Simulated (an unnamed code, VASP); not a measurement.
# Ti2CS2 (Ti2CS2 MXene, 1 layer): VASP beside the unnamed code, part 2 of 2

One calculation is typed for both programs; each brings its own data sets. How far apart do they land? Of the first pair: The structure shown is the start of the unnamed-code relaxation below; VASP solves that cell, so the two are compared at the walk's first step.

VASP 6.6.1 and the unnamed code.

So far: Starting point; the unnamed code: relaxation, PBE.

## (3) VASP: single point, PBE, start cell, pair 1

Level of this step: PBE, no spin polarisation; plane waves and PAW (S, Ti_sv, C) (VASP).

The same cell, functional, mesh and smearing now go to VASP, with its own data sets.

Lines of VASP's logs that name or quote its potential files are left out.

INCAR

```
SYSTEM = Ti2CS2
PREC = Accurate
ENCUT = 520
EDIFF = 1E-06
NELM = 120
ISMEAR = -1
SIGMA = 0.05
LREAL = .FALSE.
ALGO = Normal
GGA = PE
NBANDS = 26
LASPH = .TRUE.
LORBIT = 11
LWAVE = .FALSE.
LCHARG = .FALSE.
ISIF = 2
LDIPOL = .TRUE.
IDIPOL = 3
DIPOL = 0.5 0.5 0.5
LVHAR = .TRUE.
GGA_COMPAT = .FALSE.
NELMDL = -8
KPAR = 2
```

POSCAR

```
Ti2CS2
1.0
    3.1002400000      0.0000000000      0.0000000000
   -1.5501200000      2.6848870000      0.0000000000
    0.0000000000      0.0000000000     22.9084920000
S Ti C
2 2 1
Direct
    0.3333333333      0.6666666667      0.3710414461
    0.6666666667      0.3333333333      0.6289585539
    0.6666666667      0.3333333333      0.4466018104
    0.3333333333      0.6666666667      0.5533981896
    0.0000000000      0.0000000000      0.5000000000
```

KPOINTS

```
Automatic mesh
0
Gamma
12 12 1
0 0 0
```

PAW data sets: S, Ti_sv and C (PBE family, release 64).

Launch:

```console
> mpirun -np 2 vasp_std
```

Numbers of over 12 decimals in the logs are rounded to 6 here.

What it wrote:

```text
[banner, memory and clock lines left out]
running    2 mpi-ranks, on    1 nodes
 distrk:  each k-point on    1 cores,    2 groups
 distr:  one band on    1 cores,    1 groups

 POSCAR found type information on POSCAR S TiC
 POSCAR found :  3 types and       5 ions
 LDA part: xc-table for (Slater+PW92), standard interpolation
 POSCAR, INCAR and KPOINTS ok, starting setup
 FFT: planning ... GRIDC
 FFT: planning ... GRID_SOFT
 FFT: planning ... GRID
 WAVECAR not read
 entering main loop
       N       E                     dE             d eps       ncg     rms          rms(c)
DAV:   1     0.419209814992E+03    0.41921E+03   -0.20223E+04  1164   0.140E+03
DAV:   2     0.139453730391E+02   -0.40526E+03   -0.39828E+03  1166   0.401E+02
DAV:   3    -0.408503053712E+02   -0.54796E+02   -0.53885E+02  1660   0.134E+02
DAV:   4    -0.462318696771E+02   -0.53816E+01   -0.53689E+01  1558   0.354E+01
DAV:   5    -0.466990972006E+02   -0.46723E+00   -0.46706E+00  1446   0.852E+00
DAV:   6    -0.467121522828E+02   -0.13055E-01   -0.13055E-01  1560   0.188E+00
DAV:   7    -0.467126670478E+02   -0.51476E-03   -0.51476E-03  1452   0.272E-01
DAV:   8    -0.467126745954E+02   -0.75476E-05   -0.75477E-05  1576   0.443E-02    0.233E+01
DAV:   9    -0.400711513653E+02    0.66415E+01   -0.83214E+01  1330   0.624E+01    0.124E+01
DAV:  10    -0.390196343390E+02    0.10515E+01   -0.34894E+01  1358   0.380E+01    0.768E+00
DAV:  11    -0.380588048894E+02    0.96083E+00   -0.59086E+00  1364   0.158E+01    0.380E+00
DAV:  12    -0.381424613453E+02   -0.83656E-01   -0.11805E+00  1472   0.689E+00    0.252E+00
DAV:  13    -0.380388783469E+02    0.10358E+00   -0.56930E-01  1304   0.481E+00    0.801E-01
DAV:  14    -0.380388196926E+02    0.58654E-04   -0.35108E-02  1250   0.138E+00    0.419E-01
[...]
DAV:  22    -0.380379514531E+02   -0.16222E-04   -0.25042E-06   936   0.964E-03    0.359E-03
DAV:  23    -0.380379794027E+02   -0.27950E-04   -0.12274E-06   802   0.518E-03    0.277E-03
DAV:  24    -0.380379841791E+02   -0.47764E-05   -0.36210E-07   658   0.387E-03    0.124E-03
DAV:  25    -0.380379867966E+02   -0.26175E-05   -0.25834E-07   738   0.242E-03    0.593E-04
DAV:  26    -0.380379887999E+02   -0.20033E-05   -0.61408E-08   566   0.112E-03    0.491E-04
DAV:  27    -0.380379899679E+02   -0.11680E-05   -0.75124E-08   560   0.178E-03    0.322E-04
DAV:  28    -0.380379912539E+02   -0.12860E-05   -0.49479E-08   580   0.103E-03    0.402E-04
DAV:  29    -0.380379915067E+02   -0.25276E-06   -0.14874E-08   556   0.717E-04
   1 F= -.38037992E+02 E0= -.38029244E+02  d E =-.174943E-01
```

Hardware: 2 MPI ranks of Intel Xeon Platinum 8375C at 2.90GHz (Ice Lake), shared host.

OUTCAR, selected parts (step 3):

```text
ion  position               nearest neighbor table
   1  0.333  0.667  0.371-   3 2.49   3 2.49   3 2.49
   2  0.667  0.333  0.629-   4 2.49   4 2.49   4 2.49
   3  0.667  0.333  0.447-   5 2.17   5 2.17   5 2.17   1 2.49   1 2.49   1 2.49
   4  0.333  0.667  0.553-   5 2.17   5 2.17   5 2.17   2 2.49   2 2.49   2 2.49
   5  0.000  0.000  0.500-   3 2.17   4 2.17   3 2.17   4 2.17   3 2.17   4 2.17

  LATTYP: Found a hexagonal cell.
 ALAT       =     3.1002400000
 C/A-ratio  =     7.3892640570

 Subroutine GETGRP returns: Found 12 space group operations
 (whereof 12 operations were pure point group operations)

The static configuration has the point symmetry D_3d.

 Found     19 irreducible k-points:

   k-points           NKPTS =     19   k-points in BZ     NKDIM =     19   number of bands    NBANDS=     26

   dimension x,y,z NGX =    24 NGY =   24 NGZ =  180
   dimension x,y,z NGXF=    48 NGYF=   48 NGZF=  360

   ENCUT  =  520.0 eV  38.22 Ry    6.18 a.u.   5.76  5.76 42.59*2*pi/ulx,y,z

   NELECT =      40.0000    total number of electrons

 k-points in reciprocal lattice and weights: Automatic mesh
   0.00000000  0.00000000  0.00000000       0.007
   0.08333333  0.00000000  0.00000000       0.042
   0.16666667  0.00000000  0.00000000       0.042
   0.25000000  0.00000000  0.00000000       0.042
   0.33333333  0.00000000  0.00000000       0.042
   0.41666667  0.00000000  0.00000000       0.042
   0.50000000  0.00000000  0.00000000       0.021
   0.08333333  0.08333333  0.00000000       0.042
   0.16666667  0.08333333  0.00000000       0.083
[...]
0.33333333  0.25000000  0.00000000       0.083
   0.33333333  0.33333333  0.00000000       0.014

 dipolmoment           0.000000      0.000000     -0.000000 electrons x Angstroem

 average (electrostatic) potential at core
       1 -92.0158       2 -92.0158       3 -81.8018       4 -81.8018       5 -54.9488

 E-fermi :  -0.8954

 k-point     1 :       0.0000    0.0000    0.0000
  band No.  band energies     occupation
    ...
     14      -3.2547      2.00000
     15      -3.2547      2.00000
     16      -2.5656      2.00000
     17      -1.0889      1.95909
     18      -1.0889      1.95909
     19      -0.4007      0.00010
     20       0.0046      0.00000
     21       0.0046      0.00000
     22       0.5047      0.00000
     23       0.5047      0.00000
    ...

 k-point     2 :       0.0833    0.0000    0.0000
  band No.  band energies     occupation
    ...
     14      -3.2250      2.00000
     15      -3.2072      2.00000
     16      -2.6754      2.00000
     17      -1.3720      1.99985
     18      -1.0978      1.96569
     19      -0.6911      0.03305
     20      -0.3437      0.00003
     21      -0.3212      0.00002
     22       0.5248      0.00000
     23       0.6438      0.00000
    ...

 k-point     3 :       0.1667    0.0000    0.0000
  band No.  band energies     occupation
    ...
     15      -3.1699      2.00000
     16      -3.0090      2.00000
     17      -2.0268      2.00000
     18      -1.7914      2.00000
     19      -1.2198      1.99696
     20      -0.7232      0.06190
     21      -0.5885      0.00431
     22       0.5044      0.00000
     23       0.6955      0.00000
     24       1.3590      0.00000
    ...

  Total        1.9400839      1.9400845     -5.6428511      0.0000000      0.0000000      0.0000000
  in kB       16.3009630     16.3009679    -47.4123348      0.0000000      0.0000000      0.0000000
  external PRESSURE =      -4.9368013 kB  Pullay stress =       0.0000000 kB

  energy-cutoff  :      520.00
  volume of cell :      190.69
      direct lattice vectors                 reciprocal lattice vectors
     3.100240000  0.000000000  0.000000000     0.322555673  0.186227577  0.000000000
    -1.550120000  2.684887000  0.000000000     0.000000000  0.372455154  0.000000000
     0.000000000  0.000000000 22.908492000     0.000000000  0.000000000  0.043651935

 POSITION                                       TOTAL-FORCE (eV/Angst)
 -----------------------------------------------------------------------------------
     -0.00000      1.78992      8.50000         0.000000      0.000000      1.400408
      1.55012      0.89496     14.40849         0.000000      0.000000     -1.400408
      1.55012      0.89496     10.23097         0.000000      0.000000     -1.087804
     -0.00000      1.78992     12.67752        -0.000000     -0.000000      1.087804
      0.00000      0.00000     11.45425         0.000000      0.000000      0.000000
 -----------------------------------------------------------------------------------
    total drift:                                0.000000     -0.000000     -0.000000

  FREE ENERGIE OF THE ION-ELECTRON SYSTEM (eV)
  ---------------------------------------------------
  free  energy   TOTEN  =       -38.0379915067 eV

  energy  without entropy=      -38.0204972021  energy(sigma->0) =      -38.02924435

 vacuum level on the upper side and lower side of the slab         4.979         4.979

 total charge
# of ion       s       p       d       tot
------------------------------------------
    1        1.375   2.287   0.000   3.662
    2        1.375   2.287   0.000   3.662
    3        2.190   6.211   1.905  10.305
    4        2.190   6.211   1.905  10.305
    5        0.892   1.507   0.000   2.399
--------------------------------------------------
tot          8.022  18.502   3.810  30.333

[... 3 further parts left out ...]
```

This run has no spin polarisation, so a moment on Ti, if there is one, isn't seen.

## (4) Side by side

Known differences besides the potentials themselves: the cutoff is 420 eV in the unnamed code and 520 eV in VASP. Total energies have different zeros and are not compared.

Forces (eV/Å; atoms numbered as in POSCAR):

| atom | unnamed code x, y, z | VASP x, y, z |
| --- | --- | --- |
| S1 | 0.000, 0.000, 1.398 | 0.000, 0.000, 1.400 |
| S2 | 0.000, 0.000, -1.398 | 0.000, 0.000, -1.400 |
| Ti3 | 0.000, 0.000, -1.067 | 0.000, 0.000, -1.088 |
| Ti4 | 0.000, 0.000, 1.067 | 0.000, 0.000, 1.088 |
| C5 | 0.000, 0.000, 0.000 | 0.000, 0.000, 0.000 |

The forces differ by 7.5 meV/Å r.m.s., which is 1.2 % of the r.m.s. force of 0.647 eV/Å (both taken over all components). Where the cell holds vacuum, a pressure given here is an average over it and none of the material.

## (5) the unnamed code: relaxation, PBE

This run makes the geometry at which the two programs are then compared.

The structure compared here is the end of the unnamed-code relaxation.

This is the run of step 2 again, met here at its other cell.

## (6) VASP: single point, PBE, cell relaxed in part, pair 2

The same cell, functional, mesh and smearing now go to VASP, with its own data sets.

INCAR, as its differences from that of step 3:

```diff
@@ -2,3 +2,3 @@
 PREC = Accurate
-ENCUT = 520
+ENCUT = 600
 EDIFF = 1E-06
```

POSCAR

```
Ti2CS2
1.0
    3.1974441626      0.0000000000      0.0000000000
   -1.5987220813      2.7690678720      0.0000000000
    0.0000000000      0.0000000000     22.9084920166
S Ti C
2 2 1
Direct
    0.3333333333      0.6666666667      0.3795825491
    0.6666666667      0.3333333333      0.6204174509
    0.6666666667      0.3333333333      0.4469244996
    0.3333333333      0.6666666667      0.5530755004
    0.0000000000      0.0000000000      0.5000000000
```

KPOINTS is that of step 3.

Launch:

```console
> mpirun -np 2 vasp_std
```

What it wrote:

```text
[... set-up lines as in an earlier step ...]
 entering main loop
       N       E                     dE             d eps       ncg     rms          rms(c)
DAV:   1     0.452051192305E+03    0.45205E+03   -0.21253E+04  1116   0.154E+03
DAV:   2     0.182089845091E+02   -0.43384E+03   -0.42632E+03  1170   0.417E+02
DAV:   3    -0.411329160028E+02   -0.59342E+02   -0.58376E+02  1684   0.140E+02
DAV:   4    -0.469253009272E+02   -0.57924E+01   -0.57802E+01  1608   0.373E+01
[...]
DAV:  27    -0.383809019744E+02   -0.16833E-05   -0.80687E-08   590   0.158E-03    0.130E-03
DAV:  28    -0.383809030966E+02   -0.11222E-05   -0.43826E-08   540   0.107E-03    0.824E-04
DAV:  29    -0.383809036073E+02   -0.51069E-06   -0.15615E-08   532   0.669E-04
   1 F= -.38380904E+02 E0= -.38377966E+02  d E =-.587599E-02
```

Parts of OUTCAR (step 6):

```text
  Total        0.0087936      0.0087936     -0.0096259      0.0000000     -0.0000000      0.0000000
  in kB        0.0694617      0.0694617     -0.0760363      0.0000000     -0.0000000      0.0000000
  external PRESSURE =       0.0209624 kB  Pullay stress =       0.0000000 kB

 POSITION                                       TOTAL-FORCE (eV/Angst)
 -----------------------------------------------------------------------------------
     -0.00000      1.84605      8.69566         0.000000      0.000000      0.002013
      1.59872      0.92302     14.21283        -0.000000     -0.000000     -0.002013
      1.59872      0.92302     10.23837        -0.000000     -0.000000     -0.015621
     -0.00000      1.84605     12.67013         0.000000      0.000000      0.015621
      0.00000      0.00000     11.45425        -0.000000      0.000000      0.000000
 -----------------------------------------------------------------------------------
    total drift:                                0.000000     -0.000000     -0.000000

  FREE ENERGIE OF THE ION-ELECTRON SYSTEM (eV)
  ---------------------------------------------------
  free  energy   TOTEN  =       -38.3809036073 eV

  energy  without entropy=      -38.3750276216  energy(sigma->0) =      -38.37796561

[... 1 part as in an earlier step ...]

[... 2 further parts left out ...]
[key lines of the parts left out:]
E-fermi :  -1.4412
```

## (7) Differences

What differs besides the data sets and the points named for the pairs above, as far as they apply: the cutoff is 420 eV in the unnamed code and 600 eV in VASP; the unnamed code's pressure holds a Pulay correction, VASP's none. Total energies have different zeros and are not compared.

Both answers:

| quantity | unnamed code | VASP | difference |
| --- | --- | --- | --- |
| pressure (GPa) | 0.01 | 0.00 | +0.01 |
| work function, lower of the two faces (eV) | 6.16 | 6.15 | +0.02 |
| work function, higher of the two faces (eV) | 6.16 | 6.15 | +0.02 |

The largest component of a force difference here is 10 meV/Å. Where the cell holds vacuum, a pressure given here is an average over it and none of the material.

## (8) Summary of results

```json
{
  "r.m.s. force difference (single point, PBE, start cell, pair 1)": "1.2 % of the r.m.s. force",
  "difference in work function, higher of the two faces (single point, PBE, cell relaxed in part, pair 2)": "0.017 eV"
}
```

The r.m.s. force difference is 1.2 % of the r.m.s. force (single point, PBE, start cell, pair 1), within the 3 % picked in this series as the mark of a large difference. How closely two codes agree says nothing of how well the functional describes the real material.

[Lines on the potential files, build, host, timing and source positions are cut from VASP's logs without a mark.]

[Logs are printed without paths, hosts, clocks, repeated set-up lines and the standing remarks that a program may print on its own settings, such as how far it seeks lower states.]

[Hosts, paths, dates, database ids (printed as entryN), source tags and the programs' standing remarks are cut or masked in the printed files.]

[VASP runs that did not converge can be left out without a line of their own.]
